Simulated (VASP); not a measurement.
All values below come from PBE GGA, VASP's PBE PAW potentials (set 64) (plane waves; VASP).

VASP input:

POSCAR:
```
GaN(100) slab
1
    5.2405982398     0.0000000000     0.0000000000
    0.0000000000     3.2196550542     0.0000000000
    0.0000000000     0.0000000000    26.2926559483
Ga N
8 8
Direct
  0.0000000000   0.0000000000   0.6767480000
  0.5000000000   0.5000000000   0.6413980000
  0.0000000000   0.5000000000   0.5706990000
  0.5000000000   0.0000000000   0.5353500000
  0.0000000000   0.0000000000   0.4646500000
  0.5000000000   0.5000000000   0.4293010000
  0.0000000000   0.5000000000   0.3586020000
  0.5000000000   0.0000000000   0.3232520000
  0.3770000000   0.0000000000   0.6767480000
  0.8770000000   0.5000000000   0.6413980000
  0.3770000000   0.5000000000   0.5706990000
  0.8770000000   0.0000000000   0.5353500000
  0.3770000000   0.0000000000   0.4646500000
  0.8770000000   0.5000000000   0.4293010000
  0.3770000000   0.5000000000   0.3586020000
  0.8770000000   0.0000000000   0.3232520000
```

KPOINTS:
```
Automatic
0
gamma
4 6 1
```

INCAR:
```
# general
SYSTEM  = GaN(100) slab
PREC    = Normal
ENCUT   = 450   # plane-wave cut-off (eV)
LREAL   = .False.   # projection in real space or not
LASPH   = .True.

# electronic loop
EDIFF   = 1E-5   # SCF stop (eV)
NELM    = 100
NELMIN  = 4
ALGO    = Normal
LMAXMIX = 4

# smearing
ISMEAR  = 0   # Gaussian
SIGMA   = 0.05

# functional
GGA     = PE   # PBE

# ions
IBRION  = 2   # conjugate gradients
NSW     = 50
ISIF    = 2   # forces and stress, cell fixed
EDIFFG  = -0.03

# output
LWAVE   = .True.
LCHARG  = .False.

# other
LDIPOL  = .True.
IDIPOL  = 3
DIPOL   = 0.5 0.5 0.5
```

POTCAR, in this order: Ga_d N (PBE.64 set). Program: vasp_std.

Output of the run:

File OUTCAR:
```
 ion  position               nearest neighbor table
   1  0.000  0.000  0.677-  10 1.97  10 1.97   9 1.98
   2  0.500  0.500  0.641-  11 1.97   9 1.97   9 1.97  10 1.98
   3  0.000  0.500  0.571-  12 1.97  12 1.97  10 1.97  11 1.98
   4  0.500  0.000  0.535-  11 1.97  11 1.97  13 1.97  12 1.98
   5  0.000  0.000  0.465-  14 1.97  14 1.97  12 1.97  13 1.98
   6  0.500  0.500  0.429-  13 1.97  13 1.97  15 1.97  14 1.98
   7  0.000  0.500  0.359-  14 1.97  16 1.97  16 1.97  15 1.98
   8  0.500  0.000  0.323-  15 1.97  15 1.97  16 1.98
   9  0.377  0.000  0.677-   2 1.97   2 1.97   1 1.98
  10  0.877  0.500  0.641-   3 1.97   1 1.97   1 1.97   2 1.98
  11  0.377  0.500  0.571-   4 1.97   4 1.97   2 1.97   3 1.98
  12  0.877  0.000  0.535-   3 1.97   3 1.97   5 1.97   4 1.98
  13  0.377  0.000  0.465-   6 1.97   6 1.97   4 1.97   5 1.98
  14  0.877  0.500  0.429-   5 1.97   5 1.97   7 1.97   6 1.98
  15  0.377  0.500  0.359-   6 1.97   8 1.97   8 1.97   7 1.98
  16  0.877  0.000  0.323-   7 1.97   7 1.97   8 1.98
  LATTYP: Found a simple orthorhombic cell.
 ALAT       =     3.2196550542
 B/A-ratio  =     1.6276893492
 C/A-ratio  =     8.1662959248
 Subroutine PRICEL returns:
 Original cell was already a primitive cell.
 Subroutine GETGRP returns: Found  4 space group operations
The static configuration has the point symmetry C_1h.
 The point group associated with its full space group is C_2v.
The dynamic configuration has the point symmetry C_1h.
 Subroutine INISYM returns: Found  4 space group operations
 Subroutine IBZKPT returns following result:
 Found     12 irreducible k-points:

 Following reciprocal coordinates:
            Coordinates               Weight
  0.000000  0.000000  0.000000      1.000000
  0.250000  0.000000  0.000000      2.000000
  0.500000  0.000000  0.000000      1.000000
  0.000000  0.166667  0.000000      2.000000
  0.250000  0.166667  0.000000      4.000000
  0.500000  0.166667  0.000000      2.000000
  0.000000  0.333333  0.000000      2.000000
...
```

OSZICAR:
```
...
DAV:   2    -0.940191388917E+02   -0.68213E-02   -0.73807E-02  2704   0.165E+00    0.968E-02
DAV:   3    -0.940196208748E+02   -0.48198E-03   -0.73451E-03  2574   0.617E-01    0.603E-02
DAV:   4    -0.940195883514E+02    0.32523E-04   -0.99831E-04  2648   0.598E-01    0.364E-02
DAV:   5    -0.940196211116E+02   -0.32760E-04   -0.74807E-04  3232   0.148E-01    0.169E-02
DAV:   6    -0.940196250477E+02   -0.39361E-05   -0.10324E-04  2464   0.144E-01    0.911E-03
DAV:   7    -0.940196297475E+02   -0.46997E-05   -0.10206E-05  1444   0.618E-02
   9 F= -.94019630E+02 E0= -.94019630E+02  d E =-.162121E-01
       N       E                     dE             d eps       ncg     rms          rms(c)
DAV:   1    -0.940024428862E+02    0.17182E-01   -0.71005E+00  2128   0.102E+01    0.297E-01
DAV:   2    -0.940291922367E+02   -0.26749E-01   -0.27935E-01  2908   0.274E+00    0.166E-01
DAV:   3    -0.940299382033E+02   -0.74597E-03   -0.14369E-02  2716   0.849E-01    0.113E-01
DAV:   4    -0.940297089725E+02    0.22923E-03   -0.20258E-03  2528   0.685E-01    0.477E-02
DAV:   5    -0.940297602095E+02   -0.51237E-04   -0.11841E-03  2884   0.335E-01    0.235E-02
DAV:   6    -0.940297776186E+02   -0.17409E-04   -0.27569E-04  2960   0.116E-01    0.188E-02
DAV:   7    -0.940297831746E+02   -0.55560E-05   -0.57309E-05  2150   0.619E-02
  10 F= -.94029783E+02 E0= -.94029783E+02  d E =-.101534E-01
       N       E                     dE             d eps       ncg     rms          rms(c)
DAV:   1    -0.940278977553E+02    0.18799E-02   -0.71752E-01  2154   0.323E+00    0.952E-02
DAV:   2    -0.940304694679E+02   -0.25717E-02   -0.26958E-02  2856   0.872E-01    0.538E-02
DAV:   3    -0.940305445620E+02   -0.75094E-04   -0.15015E-03  2704   0.319E-01    0.357E-02
DAV:   4    -0.940305318151E+02    0.12747E-04   -0.26743E-04  2456   0.203E-01    0.167E-02
DAV:   5    -0.940305400768E+02   -0.82616E-05   -0.14516E-04  2624   0.120E-01    0.706E-03
DAV:   6    -0.940305446559E+02   -0.45791E-05   -0.42937E-05  1936   0.385E-02
  11 F= -.94030545E+02 E0= -.94030545E+02  d E =-.109149E-01
       N       E                     dE             d eps       ncg     rms          rms(c)
DAV:   1    -0.940065042065E+02    0.24036E-01   -0.76060E+00  2190   0.108E+01    0.328E-01
DAV:   2    -0.940374863627E+02   -0.30982E-01   -0.32046E-01  3028   0.303E+00    0.178E-01
DAV:   3    -0.940381146009E+02   -0.62824E-03   -0.14167E-02  2736   0.704E-01    0.123E-01
DAV:   4    -0.940377466208E+02    0.36798E-03   -0.16411E-03  2772   0.752E-01    0.535E-02
DAV:   5    -0.940377791078E+02   -0.32487E-04   -0.12673E-03  2756   0.240E-01    0.264E-02
DAV:   6    -0.940377881561E+02   -0.90483E-05   -0.17224E-04  2782   0.101E-01    0.204E-02
DAV:   7    -0.940377955661E+02   -0.74100E-05   -0.44001E-05  2018   0.559E-02
  12 F= -.94037796E+02 E0= -.94037796E+02  d E =-.725091E-02
       N       E                     dE             d eps       ncg     rms          rms(c)
DAV:   1    -0.940372830540E+02    0.50510E-03   -0.17459E-01  2216   0.163E+00    0.482E-02
DAV:   2    -0.940379411951E+02   -0.65814E-03   -0.68062E-03  2920   0.464E-01    0.271E-02
DAV:   3    -0.940379632786E+02   -0.22083E-04   -0.38725E-04  2644   0.148E-01    0.180E-02
DAV:   4    -0.940379606164E+02    0.26622E-05   -0.58567E-05  2234   0.140E-01
  13 F= -.94037961E+02 E0= -.94037961E+02  d E =-.741596E-02
       N       E                     dE             d eps       ncg     rms          rms(c)
DAV:   1    -0.940337148751E+02    0.42484E-02   -0.12128E+00  2090   0.423E+00    0.134E-01
DAV:   2    -0.940383165081E+02   -0.46016E-02   -0.48499E-02  2912   0.128E+00    0.815E-02
DAV:   3    -0.940385115096E+02   -0.19500E-03   -0.38917E-03  2568   0.404E-01    0.546E-02
DAV:   4    -0.940384513002E+02    0.60209E-04   -0.51086E-04  2848   0.512E-01    0.319E-02
DAV:   5    -0.940384683840E+02   -0.17084E-04   -0.45926E-04  3422   0.145E-01    0.133E-02
DAV:   6    -0.940384768597E+02   -0.84757E-05   -0.14003E-04  2490   0.171E-01    0.908E-03
DAV:   7    -0.940384786004E+02   -0.17407E-05   -0.10426E-05  1364   0.481E-02
  14 F= -.94038479E+02 E0= -.94038479E+02  d E =-.517984E-03
       N       E                     dE             d eps       ncg     rms          rms(c)
DAV:   1    -0.940381812733E+02    0.29559E-03   -0.17147E-01  2126   0.159E+00    0.496E-02
DAV:   2    -0.940388366883E+02   -0.65542E-03   -0.69144E-03  2984   0.487E-01    0.308E-02
DAV:   3    -0.940388673007E+02   -0.30612E-04   -0.57442E-04  2560   0.152E-01    0.213E-02
DAV:   4    -0.940388575103E+02    0.97904E-05   -0.62647E-05  2136   0.185E-01
  15 F= -.94038858E+02 E0= -.94038858E+02  d E =-.896894E-03
       N       E                     dE             d eps       ncg     rms          rms(c)
DAV:   1    -0.940380692169E+02    0.79808E-03   -0.29197E-01  2258   0.213E+00    0.554E-02
DAV:   2    -0.940391808110E+02   -0.11116E-02   -0.11549E-02  2874   0.615E-01    0.278E-02
DAV:   3    -0.940392339140E+02   -0.53103E-04   -0.74481E-04  2768   0.229E-01    0.217E-02
DAV:   4    -0.940392307512E+02    0.31628E-05   -0.83501E-05  2208   0.988E-02
  16 F= -.94039231E+02 E0= -.94039231E+02  d E =-.373241E-03
       N       E                     dE             d eps       ncg     rms          rms(c)
DAV:   1    -0.940392059016E+02    0.28012E-04   -0.23543E-03  2288   0.202E-01    0.620E-03
DAV:   2    -0.940392198538E+02   -0.13952E-04   -0.14425E-04  2392   0.803E-02    0.410E-03
DAV:   3    -0.940392205911E+02   -0.73726E-06   -0.11145E-05  1404   0.342E-02    0.268E-03
DAV:   4    -0.940392208454E+02   -0.25431E-06   -0.29634E-06  1244   0.155E-02
  17 F= -.94039221E+02 E0= -.94039221E+02  d E =-.363335E-03
       N       E                     dE             d eps       ncg     rms          rms(c)
DAV:   1    -0.940392250612E+02   -0.44702E-05   -0.12895E-03  2308   0.143E-01    0.397E-03
DAV:   2    -0.940392299136E+02   -0.48524E-05   -0.49733E-05  1922   0.427E-02    0.190E-03
DAV:   3    -0.940392303903E+02   -0.47662E-06   -0.50713E-06  1272   0.220E-02    0.114E-03
DAV:   4    -0.940392306190E+02   -0.22871E-06   -0.20149E-06  1272   0.119E-02
  18 F= -.94039231E+02 E0= -.94039231E+02  d E =-.373109E-03
       N       E                     dE             d eps       ncg     rms          rms(c)
DAV:   1    -0.940389065632E+02    0.32383E-03   -0.11945E-01  2108   0.128E+00    0.443E-02
DAV:   2    -0.940393908860E+02   -0.48432E-03   -0.51032E-03  2756   0.385E-01    0.295E-02
DAV:   3    -0.940394152197E+02   -0.24334E-04   -0.44677E-04  2544   0.153E-01    0.195E-02
DAV:   4    -0.940394081178E+02    0.71019E-05   -0.68242E-05  2360   0.180E-01
  19 F= -.94039408E+02 E0= -.94039408E+02  d E =-.177499E-03
       N       E                     dE             d eps       ncg     rms          rms(c)
DAV:   1    -0.940393895598E+02    0.25660E-04   -0.65334E-03  2102   0.296E-01    0.113E-02
DAV:   2    -0.940394148345E+02   -0.25275E-04   -0.28961E-04  2616   0.140E-01    0.713E-03
DAV:   3    -0.940394182850E+02   -0.34505E-05   -0.47274E-05  1876   0.434E-02    0.545E-03
DAV:   4    -0.940394177872E+02    0.49781E-06   -0.52609E-06  1188   0.490E-02
  20 F= -.94039418E+02 E0= -.94039418E+02  d E =-.187168E-03
       N       E                     dE             d eps       ncg     rms          rms(c)
DAV:   1    -0.940392247606E+02    0.19352E-03   -0.98612E-02  2198   0.124E+00    0.378E-02
DAV:   2    -0.940395930331E+02   -0.36827E-03   -0.38701E-03  2758   0.367E-01    0.199E-02
DAV:   3    -0.940396173876E+02   -0.24355E-04   -0.34883E-04  2624   0.163E-01    0.134E-02
DAV:   4    -0.940396172356E+02    0.15202E-06   -0.48980E-05  1722   0.119E-01
  21 F= -.94039617E+02 E0= -.94039617E+02  d E =-.199448E-03
```

### OUTCAR
```
------------------------ aborting loop because EDIFF is reached ----------------------------------------
  FORCE on cell =-STRESS in cart. coord.  units (eV):
  Direction    XX          YY          ZZ          XY          YZ          ZX
  --------------------------------------------------------------------------------------
  Total        1.5152954      2.1052685     -1.2304457      0.0000000      0.0000000      0.0000000
  in kB        5.4724678      7.6031472     -4.4437372      0.0000000      0.0000000      0.0000000
  external PRESSURE =       2.8772926 kB  Pullay stress =       0.0000000 kB
  volume of cell :      443.63
      direct lattice vectors                 reciprocal lattice vectors
     5.240598240  0.000000000  0.000000000     0.190817909  0.000000000  0.000000000
     0.000000000  3.219655054  0.000000000     0.000000000  0.310592279  0.000000000
     0.000000000  0.000000000 26.292655948     0.000000000  0.000000000  0.038033434
 POSITION                                       TOTAL-FORCE (eV/Angst)
 -----------------------------------------------------------------------------------
      0.14602      0.00000     17.51670         0.006120      0.000000      0.009093
      2.58102      1.60983     16.97792         0.000751      0.000000     -0.002771
      0.00547      1.60983     14.95594        -0.000298      0.000000     -0.008528
      2.59970      0.00000     14.10667        -0.003046      0.000000      0.005966
      5.22000      0.00000     12.18598        -0.003046      0.000000     -0.005966
      2.62577      1.60983     11.33671        -0.000298      0.000000      0.008528
      5.20132      1.60983      9.31474         0.000751      0.000000      0.002771
      2.76632      0.00000      8.77595         0.006120      0.000000     -0.009093
      1.95488      0.00000     17.78150         0.001277      0.000000     -0.016105
      4.55072      1.60983     16.88842         0.001674      0.000000     -0.001651
      1.96709      1.60983     15.01153         0.001840      0.000000     -0.013726
      4.57911      0.00000     14.07493        -0.008318      0.000000      0.008568
      1.95882      0.00000     12.21772        -0.008318      0.000000     -0.008568
      4.58739      1.60983     11.28113         0.001840      0.000000      0.013726
      1.93042      1.60983      9.40423         0.001674      0.000000      0.001651
      4.57517      0.00000      8.51116         0.001277      0.000000      0.016105
 -----------------------------------------------------------------------------------
    total drift:                               -0.010882      0.000000     -0.000130
  FREE ENERGIE OF THE ION-ELECTRON SYSTEM (eV)
  ---------------------------------------------------
  free  energy   TOTEN  =       -94.0396172356 eV

  energy  without entropy=      -94.0396172356  energy(sigma->0) =      -94.03961724

 reached required accuracy - stopping structural energy minimisation
```
(Selected blocks of OUTCAR.)

File CONTCAR:
```
GaN(100) slab
   1.00000000000000
     5.2405982397999997    0.0000000000000000    0.0000000000000000
     0.0000000000000000    3.2196550542000000    0.0000000000000000
     0.0000000000000000    0.0000000000000000   26.2926559482999984
  Ga              N
     8     8
Direct
     0.0278626086757572    0.0000000000000000    0.6662203107258466
     0.4925055663657116    0.5000000000000000    0.6457286160832976
     0.0010432523025774    0.5000000000000000    0.5688259287210965
     0.4960699687942532    0.0000000000000000    0.5365251785649140
     0.9960699687942531    0.0000000000000000    0.4634748214350858
     0.5010432523025773    0.5000000000000000    0.4311740712789038
     0.9925055663657117    0.5000000000000000    0.3542713839167025
     0.5278626086757572    0.0000000000000000    0.3337796892741534
     0.3730252255375522    0.0000000000000000    0.6762913645143952
     0.8683593103508291    0.5000000000000000    0.6423247573295303
     0.3753569229848876    0.5000000000000000    0.5709398517384117
     0.8737771449884411    0.0000000000000000    0.5353180883795436
     0.3737771449884409    0.0000000000000000    0.4646819116204562
     0.8753569229848877    0.5000000000000000    0.4290601482615882
     0.3683593103508292    0.5000000000000000    0.3576752426704699
     0.8730252255375522    0.0000000000000000    0.3237086354856051
```

File OUTCAR:
```
 val. band max:       -1.1537696076   @ k =   0.0000   0.1667   0.0000

 cond. band min:       0.3352663871   @ k =   0.0000   0.0000   0.0000


 Fermi energy:        -0.9290935422

 k-point     1 :       0.0000    0.0000    0.0000
  band No.  band energies     occupation
      1     -16.9687      2.00000
      2     -16.8441      2.00000
      3     -16.5542      2.00000
      4     -16.2623      2.00000
      5     -16.0780      2.00000
      6     -16.0189      2.00000
      7     -15.9304      2.00000
      8     -15.9132      2.00000
      9     -14.9973      2.00000
     10     -14.9968      2.00000
     11     -14.9341      2.00000
     12     -14.9315      2.00000
     13     -14.8665      2.00000
     14     -14.8641      2.00000
     15     -14.8641      2.00000
     16     -14.8633      2.00000
     17     -14.7341      2.00000
     18     -14.7253      2.00000
     19     -14.6826      2.00000
     20     -14.6784      2.00000
     21     -14.6345      2.00000
     22     -14.6221      2.00000
     23     -14.5946      2.00000
     24     -14.5835      2.00000
     25     -14.5726      2.00000
     26     -14.5653      2.00000
     27     -14.4999      2.00000
     28     -14.4548      2.00000
     29     -14.4262      2.00000
     30     -14.4203      2.00000
     31     -14.3978      2.00000
     32     -14.3948      2.00000
     33     -14.3311      2.00000
     34     -14.2919      2.00000
     35     -14.2759      2.00000
     36     -14.2013      2.00000
     37     -14.0695      2.00000
     38     -14.0694      2.00000
     39     -13.9911      2.00000
     40     -13.9851      2.00000
     41     -13.9048      2.00000
     42     -13.9046      2.00000
     43     -13.8251      2.00000
     44     -13.2901      2.00000
     45     -12.9941      2.00000
     46     -12.7610      2.00000
     47     -12.4487      2.00000
     48     -12.3371      2.00000
     49      -7.9922      2.00000
     50      -7.6270      2.00000
     51      -7.1056      2.00000
...
```

At this cut-off the stress carries a Pulay error, which pulls relaxed volumes low.

The cell is a thin slab with vacuum, built from GaN (wurtzite): (100) face.
